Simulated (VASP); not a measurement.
A cell of Be$_{2}$C (antifluorite) near equilibrium:

```yaml
crystal:
  lattice:
    - [0.00000, 2.16453, 2.16453]
    - [2.16453, 0.00000, 2.16453]
    - [2.16453, 2.16453, 0.00000]
  atoms:
    - { symbol: Be, position: [0.25000, 0.25000, 0.25000] }
    - { symbol: Be, position: [0.75000, 0.75000, 0.75000] }
    - { symbol: C, position: [0.00000, 0.00000, 0.00000] }
```

Computed with PBE GGA, VASP's PBE PAW potentials (set 64) (plane waves; VASP).

```tsv
run	ΔE (meV/atom)	σxx	σyy	σzz	largest shear component, with its sign (GPa)	gap (eV)
as it is	0.0	0.17	0.17	0.17	0.00	1.16
after one change	69.6	30.81	30.81	30.81	0.00	1.21
```
Stress is in GPa, positive when the cell is compressed; gaps are those on the k-mesh, and 0.00 means metallic.

Q: Which change was made?
A. shear strain γ_yz = +1.0 %
B. shear strain γ_yz = -2.0 % with the ions relaxed
C. isotropic strain of -4.0 %

A: C, isotropic strain of -4.0 %

The compound is Be2C in the antifluorite structure.
